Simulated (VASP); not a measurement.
# Cl on Pd(111): which site?

Which site of Pd(111) does Cl prefer, and what does it do to the work function?

Method: RPBE; plane waves and PAW (Pd), in the first sound run; inputs show where later runs differ, in VASP 6.6.1.

### 1. The structure

Symmetry: Fm-3m, No. 225, cubic system. The conventional cell has a = 3.890 Å, b = 3.890 Å, c = 3.890 Å, α = 90.00°, β = 90.00°, γ = 90.00°. Nearest to Pd lie 12 Pd at 2.75 Å.

Structure file:

```xyz
1
Lattice="0.0000 1.9450 1.9450 1.9450 0.0000 1.9450 1.9450 1.9450 0.0000" Properties=species:S:1:pos:R:3 pbc="T T T"
Pd    0.0000    0.0000    0.0000
```

### 2. The bulk reference, job relaxation, k-mesh 17×17×17

The bulk crystal is relaxed first, so that the slabs are cut at this functional's lattice.

File INCAR:

```
SYSTEM = Pd
PREC = Accurate
ENCUT = 420
EDIFF = 1E-06
NELM = 120
ISMEAR = 1
SIGMA = 0.15
LREAL = .FALSE.
ALGO = Normal
GGA = RP
NBANDS = 11
LASPH = .TRUE.
LORBIT = 11
LWAVE = .FALSE.
LCHARG = .FALSE.
KPAR = 4
IBRION = 2
NSW = 30
ISIF = 3
EDIFFG = -0.01
POTIM = 0.4
```

File POSCAR:

```
Pd
1.0
    0.0000000000      1.9450000000      1.9450000000
    1.9450000000      0.0000000000      1.9450000000
    1.9450000000      1.9450000000      0.0000000000
Pd
1
Direct
    0.0000000000      0.0000000000      0.0000000000
```

File KPOINTS:

```
Automatic mesh
0
Gamma
17 17 17
0 0 0
```

PAW data sets: Pd (PBE family, release 64).

Run with:

```bash
mpirun -np 4 vasp_std
```

What it wrote:

```text
[banner, memory and clock lines left out]
running    4 mpi-ranks, on    1 nodes
 distrk:  each k-point on    1 cores,    4 groups
 distr:  one band on    1 cores,    1 groups

 POSCAR found type information on POSCAR Pd
 POSCAR found :  1 types and       1 ions
|                                                                             |
|               ----> ADVICE to this user running VASP <----                  |
|                                                                             |
|     You enforced a specific xc type in the INCAR file but a different       |
|     [... a line on the potential file left out ...]
|     I HOPE YOU KNOW WHAT YOU ARE DOING!                                     |
|                                                                             |

 LDA part: xc-table for (Slater+PW92), standard interpolation
 POSCAR, INCAR and KPOINTS ok, starting setup
 FFT: planning ... GRIDC
 FFT: planning ... GRID_SOFT
 FFT: planning ... GRID
 WAVECAR not read
 entering main loop
       N       E                     dE             d eps       ncg     rms          rms(c)
DAV:   1     0.374164270567E+02    0.37416E+02   -0.45216E+03  3665   0.707E+02
DAV:   2    -0.434869681201E+01   -0.41765E+02   -0.40437E+02  4176   0.166E+02
DAV:   3    -0.481879480114E+01   -0.47010E+00   -0.46842E+00  4326   0.188E+01
DAV:   4    -0.482097580909E+01   -0.21810E-02   -0.21808E-02  4431   0.136E+00
DAV:   5    -0.482099992651E+01   -0.24117E-04   -0.24117E-04  4864   0.128E-01    0.754E+00
DAV:   6    -0.459762553777E+01    0.22337E+00   -0.86141E-01  4452   0.765E+00    0.389E+00
DAV:   7    -0.458818965591E+01    0.94359E-02   -0.22520E-02  4831   0.102E+00    0.198E+00
DAV:   8    -0.458513430484E+01    0.30554E-02   -0.16971E-03  4462   0.357E-01    0.104E-01
DAV:   9    -0.458509321687E+01    0.41088E-04   -0.32660E-04  4520   0.151E-01    0.397E-02
DAV:  10    -0.458509717431E+01   -0.39574E-05   -0.35622E-05  4524   0.491E-02    0.107E-02
DAV:  11    -0.458509588052E+01    0.12938E-05   -0.10157E-06  3385   0.951E-03    0.508E-04
DAV:  12    -0.458509596520E+01   -0.84674E-07   -0.28318E-08  2940   0.134E-03
   1 F= -.45850960E+01 E0= -.45836093E+01  d E =-.458510E+01
 curvature:   0.00 expect dE= 0.000E+00 dE for cont linesearch  0.000E+00
 trial: gam= 0.00000 g(F)=  0.997E-64 g(S)=  0.136E+00 ort = 0.000E+00 (trialstep = 0.100E+01)
 search vector abs. value=  0.136E+00
 bond charge predicted
       N       E                     dE             d eps       ncg     rms          rms(c)
DAV:   1    -0.660070268203E+01   -0.20156E+01   -0.35534E+01  4089   0.576E+01    0.103E+01
DAV:   2    -0.459524199635E+01    0.20055E+01   -0.10549E+01  4227   0.230E+01    0.414E+00
DAV:   3    -0.459417772495E+01    0.10643E-02   -0.55653E-02  4411   0.140E+00    0.254E+00
DAV:   4    -0.459502633446E+01   -0.84861E-03   -0.16248E-02  4303   0.991E-01    0.167E-01
DAV:   5    -0.459530246493E+01   -0.27613E-03   -0.41286E-04  5126   0.111E-01    0.559E-02
DAV:   6    -0.459537189318E+01   -0.69428E-04   -0.18654E-05  4355   0.440E-02    0.305E-02
DAV:   7    -0.459536590016E+01    0.59930E-05   -0.39481E-06  5177   0.760E-03    0.255E-03
DAV:   8    -0.459536611024E+01   -0.21008E-06   -0.57441E-08  2784   0.188E-03
   2 F= -.45953661E+01 E0= -.45935688E+01  d E =-.102701E-01
 trial-energy change:   -0.010270  1 .order   -0.018696   -0.135725    0.098334
 step:   0.5260(harm=  0.5799)  dis= 0.00000  next Energy=    -4.619567 (dE=-0.345E-01)
 bond charge predicted
       N       E                     dE             d eps       ncg     rms          rms(c)
DAV:   1    -0.507897002958E+01   -0.48360E+00   -0.77551E+00  4008   0.263E+01    0.462E+00
DAV:   2    -0.461820627178E+01    0.46076E+00   -0.22055E+00  4086   0.115E+01    0.828E-01
DAV:   3    -0.461800022970E+01    0.20604E-03   -0.88668E-03  4688   0.628E-01    0.514E-01
DAV:   4    -0.461890028834E+01   -0.90006E-03   -0.47331E-03  4213   0.524E-01    0.739E-02
DAV:   5    -0.461888418203E+01    0.16106E-04   -0.51504E-05  4399   0.618E-02    0.376E-02
DAV:   6    -0.461889039682E+01   -0.62148E-05   -0.41538E-06  4458   0.181E-02    0.169E-03
DAV:   7    -0.461889063527E+01   -0.23846E-06   -0.76104E-08  3382   0.195E-03
   3 F= -.46188906E+01 E0= -.46172383E+01  d E =-.337947E-01
 curvature:  -0.29 expect dE=-0.442E-06 dE for cont linesearch -0.442E-06
 trial: gam= 0.00000 g(F)=  0.981E-65 g(S)=  0.155E-05 ort =-0.459E-03 (trialstep = 0.905E+00)
 search vector abs. value=  0.155E-05
 reached required accuracy - stopping structural energy minimisation
```

The job ended after 6.2 s (4 MPI ranks of Intel Xeon 6975P-C (Granite Rapids), shared host; peak memory 0.53 GiB).

Lines that name or quote the potential files are left out of all logs, and their timing lines are given in words.

Parts of OUTCAR (step 2):

```text
ion  position               nearest neighbor table
   1  0.000  0.000  0.000-

  LATTYP: Found a face centered cubic cell.
 ALAT       =     3.8900000000

 Subroutine GETGRP returns: Found 48 space group operations
 (whereof 48 operations were pure point group operations)

The static configuration has the point symmetry O_h .

 Found    165 irreducible k-points:

   k-points           NKPTS =    165   k-points in BZ     NKDIM =    165   number of bands    NBANDS=     11

   dimension x,y,z NGX =    18 NGY =   18 NGZ =   18
   dimension x,y,z NGXF=    36 NGYF=   36 NGZF=   36

   ENCUT  =  420.0 eV  30.87 Ry    5.56 a.u.   4.60  4.60  4.60*2*pi/ulx,y,z

   NELECT =      10.0000    total number of electrons

 k-points in reciprocal lattice and weights: Automatic mesh
   0.00000000  0.00000000  0.00000000       0.000
   0.05882353  0.00000000  0.00000000       0.002
   0.11764706  0.00000000  0.00000000       0.002
   0.17647059  0.00000000  0.00000000       0.002
   0.23529412  0.00000000  0.00000000       0.002
   0.29411765  0.00000000  0.00000000       0.002
   0.35294118  0.00000000  0.00000000       0.002
   0.41176471  0.00000000  0.00000000       0.002
   0.47058824  0.00000000  0.00000000       0.002
[...]
-0.29411765  0.47058824  0.17647059       0.005
  -0.29411765  0.47058824  0.23529412       0.005

 average (electrostatic) potential at core
       1 -71.3172

 E-fermi :   8.8524

 k-point     1 :       0.0000    0.0000    0.0000
  band No.  band energies     occupation
    ...
      2       6.3083      2.00000
      3       6.3083      2.00000
      4       6.3083      2.00000
      5       7.7521      2.00000
      6       7.7521      2.00000
      7      26.0073      0.00000
      8      30.4595      0.00000
      9      30.4595      0.00000
     10      30.4595      0.00000
     11      35.2128      0.00000

 k-point     2 :       0.0588    0.0000    0.0000
  band No.  band energies     occupation
    ...
      2       6.2683      2.00000
      3       6.3481      2.00000
      4       6.3481      2.00000
      5       7.7336      2.00000
      6       7.7336      2.00000
      7      26.1169      0.00000
      8      29.6152      0.00000
      9      30.5817      0.00000
     10      30.5817      0.00000
     11      35.4729      0.00000

 k-point     3 :       0.1176    0.0000    0.0000
  band No.  band energies     occupation
    ...
      2       6.1718      2.00000
      3       6.4496      2.00000
      4       6.4496      2.00000
      5       7.6976      2.00000
      6       7.6976      2.00000
      7      26.2928      0.00000
      8      28.0038      0.00000
      9      30.9210      0.00000
     10      30.9210      0.00000
     11      35.3450      0.00000

  Total       -0.0036597     -0.0036597     -0.0036597      0.0000000      0.0000000     -0.0000000
  in kB       -0.3732857     -0.3732857     -0.3732857      0.0000000      0.0000000     -0.0000000
  external PRESSURE =      -0.3732857 kB  Pullay stress =       0.0000000 kB

  energy-cutoff  :      420.00
  volume of cell :       15.71
      direct lattice vectors                 reciprocal lattice vectors
     0.000000000  1.987752027  1.987752027    -0.251540430  0.251540430  0.251540430
     1.987752027  0.000000000  1.987752027     0.251540430 -0.251540430  0.251540430
     1.987752027  1.987752027  0.000000000     0.251540430  0.251540430 -0.251540430

 POSITION                                       TOTAL-FORCE (eV/Angst)
 -----------------------------------------------------------------------------------
      0.00000      0.00000      0.00000        -0.000000      0.000000     -0.000000
 -----------------------------------------------------------------------------------
    total drift:                                0.000000      0.000000      0.000000

  FREE ENERGIE OF THE ION-ELECTRON SYSTEM (eV)
  ---------------------------------------------------
  free  energy   TOTEN  =        -4.6188906353 eV

  energy  without entropy=       -4.6139335012  energy(sigma->0) =       -4.61723826

 reached required accuracy - stopping structural energy minimisation

 total charge
# of ion       s       p       d       tot
------------------------------------------
    1        0.463   0.412   8.451   9.326

[... 3 further parts left out ...]
```

The PAW data sets were made with PBE, which is usual practice but a small mismatch for other functionals. The run keeps the 48 symmetry operations of its start, so it cannot find a distortion of lower symmetry.

The steps of the relaxation:

```tsv
step	energy less that of the first step (eV)	largest force (eV/Å)	pressure (GPa)	volume (Å³)
1	0.0000	0.0000	11.79	14.72
2	-0.0103	0.0000	-7.55	16.64
3	-0.0338	0.0000	-0.04	15.71
```

```tsv
conventional cell, symmetrised	before	after	change
a (Å)	3.890	3.976	+2.2 %
b (Å)	3.890	3.976	+2.2 %
c (Å)	3.890	3.976	+2.2 %
volume (Å³/atom)	14.72	15.71	+6.7 %
```

The relaxed structure:

```cif
data_structure
_symmetry_space_group_name_H-M 'P 1'
_symmetry_Int_Tables_number 1
_cell_length_a 2.8111
_cell_length_b 2.8111
_cell_length_c 2.8111
_cell_angle_alpha 60.000
_cell_angle_beta 60.000
_cell_angle_gamma 60.000
_cell_volume 15.71
loop_
_atom_site_label
_atom_site_type_symbol
_atom_site_fract_x
_atom_site_fract_y
_atom_site_fract_z
_atom_site_occupancy
Pd1 Pd 0.00000 0.00000 0.00000 1
```

This step gave:

```
electronic cycles       : 27
electrons               : 10
free energy (TOTEN)     : -4.619 eV
energy at zero smearing : -4.617 eV
Fermi energy            : 8.852 eV
metallic                : yes
```

The run ended after 3 ionic steps, 0.034 eV below its first step, once forces and stress met EDIFFG = -0.01.

Energy at zero smearing: -4.61724 eV.

### 3. The bulk reference, job self-consistent run, k-mesh 20×20×20

File INCAR:

```
SYSTEM = Pd
PREC = Normal
ENCUT = 320
EDIFF = 1E-06
NELM = 120
ISMEAR = 1
SIGMA = 0.15
LREAL = .FALSE.
ALGO = Fast
GGA = RP
NBANDS = 11
LASPH = .TRUE.
LORBIT = 11
LWAVE = .FALSE.
LCHARG = .FALSE.
KPAR = 4
```

File POSCAR:

```
Pd
1.0
    0.0000000000      1.9877520274      1.9877520274
    1.9877520274      0.0000000000      1.9877520274
    1.9877520274      1.9877520274      0.0000000000
Pd
1
Direct
    0.0000000000      0.0000000000      0.0000000000
```

File KPOINTS:

```
Automatic mesh
0
Gamma
20 20 20
0 0 0
```

Run with:

```bash
mpirun -np 4 vasp_std
```

What it wrote:

```text
[banner, memory and clock lines left out]
running    4 mpi-ranks, on    1 nodes
[...]
[... a notice as in an earlier step ...]

 LDA part: xc-table for (Slater+PW92), standard interpolation
 POSCAR, INCAR and KPOINTS ok, starting setup
[...]
entering main loop
       N       E                     dE             d eps       ncg     rms          rms(c)
DAV:   1     0.283271984830E+02    0.28327E+02   -0.37930E+03  5747   0.551E+02
DAV:   2    -0.447198612294E+01   -0.32799E+02   -0.31679E+02  6511   0.141E+02
DAV:   3    -0.483463713547E+01   -0.36265E+00   -0.36147E+00  6650   0.156E+01
DAV:   4    -0.483661932820E+01   -0.19822E-02   -0.19820E-02  6799   0.122E+00
[...]
RMM:   9    -0.462446883023E+01    0.12498E-06   -0.81270E-05  7255   0.769E-02    0.277E-02
RMM:  10    -0.462447642855E+01   -0.75983E-05   -0.23416E-05  7140   0.355E-02    0.329E-03
RMM:  11    -0.462447674075E+01   -0.31221E-06   -0.68537E-06  6934   0.186E-02
   1 F= -.46244767E+01 E0= -.46231841E+01  d E =-.387781E-02
```

Elapsed: 2 s, on 4 MPI ranks; peak memory 0.45 GiB; 5.4 s of CPU time.

Parts of OUTCAR (step 3):

```text
  Total       -0.0321281     -0.0321281     -0.0321281      0.0000000      0.0000000     -0.0000000
  in kB       -3.2770223     -3.2770223     -3.2770223      0.0000000      0.0000000     -0.0000000
  external PRESSURE =      -3.2770223 kB  Pullay stress =       0.0000000 kB

 POSITION                                       TOTAL-FORCE (eV/Angst)
 -----------------------------------------------------------------------------------
      0.00000      0.00000      0.00000        -0.000000     -0.000000      0.000000
 -----------------------------------------------------------------------------------
    total drift:                               -0.000000     -0.000000     -0.000000

  FREE ENERGIE OF THE ION-ELECTRON SYSTEM (eV)
  ---------------------------------------------------
  free  energy   TOTEN  =        -4.6244767408 eV

  energy  without entropy=       -4.6205989313  energy(sigma->0) =       -4.62318414

[... 3 further parts left out ...]
[key lines of the parts left out:]
E-fermi :   8.8513
```

This step gave:

* electronic cycles: 11
* free energy (TOTEN): -4.624 eV
* energy at zero smearing: -4.623 eV
* Fermi energy: 8.851 eV

Energy at zero smearing: -4.62318 eV.

The run ends at a pressure of -0.33 GPa.

[end of part 1 of 6]

[Lines on the potential files, build, host, timing and source positions are cut from VASP's logs without a mark.]

[Logs are printed without paths, hosts, clocks, repeated set-up lines and the standing remarks that a program may print on its own settings, such as how far it seeks lower states.]

[Hosts, paths, dates, database ids (printed as entryN), source tags and the programs' standing remarks are cut or masked in the printed files.]

[Runs that stopped without an error message from VASP are left out.]

[In band tables of VASP the shares of atoms and orbitals are scaled to a sum of 1 inside the atoms' spheres.]
